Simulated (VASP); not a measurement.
Elastic constants (GPa) of a crystal from PBE GGA, VASP's PBE PAW potentials (set 64) in VASP 6.6.1:

|  | xx | yy | zz | yz | xz | xy |
|---|---|---|---|---|---|---|
| xx | 731.4 | 97.7 | 97.7 | 0.0 | 0.0 | 0.0 |
| yy | 97.7 | 731.4 | 97.7 | 0.0 | 0.0 | 0.0 |
| zz | 97.7 | 97.7 | 731.4 | 0.0 | 0.0 | 0.0 |
| yz | 0.0 | 0.0 | 0.0 | 91.1 | 0.0 | 0.0 |
| xz | 0.0 | 0.0 | 0.0 | 0.0 | 91.1 | 0.0 |
| xy | 0.0 | 0.0 | 0.0 | 0.0 | 0.0 | 91.1 |

Finite-difference elastic constants of metals are sensitive to mesh and smearing; shear constants can be off by tens of GPa.

Work out the Voigt, Reuss and Hill moduli, Young's modulus and Poisson's ratio.

All eigenvalues are positive (smallest 91.1 GPa), so the crystal is stable. K_V = (C11+C22+C33+2(C12+C13+C23))/9 = (2194.2 + 2×293.1)/9 = 308.9 GPa; G_V = (2194.2 − 293.1 + 3×273.3)/15 = 181.4 GPa. From the compliances, K_R = 308.9 GPa and G_R = 127.4 GPa. Hill: K = 308.9 GPa, G = 154.4 GPa, E = 9KG/(3K+G) = 397.1 GPa, ν = (3K−2G)/(2(3K+G)) = 0.286. K/G = 2.00, above Pugh's 1.75; universal anisotropy A^U = 2.12.

With a density of 8.23 g/cm³, what are the mean sound speeds?

v_l = √((K+4G/3)/ρ) = 7.91 km/s and v_t = √(G/ρ) = 4.33 km/s. The crystal is NbN (rock salt), cubic.

The compound is NbN in the rock salt structure, the cubic δ form, which competes with hexagonal ones. It was relaxed first. VASP warned that the highest band is occupied, so more bands are needed.
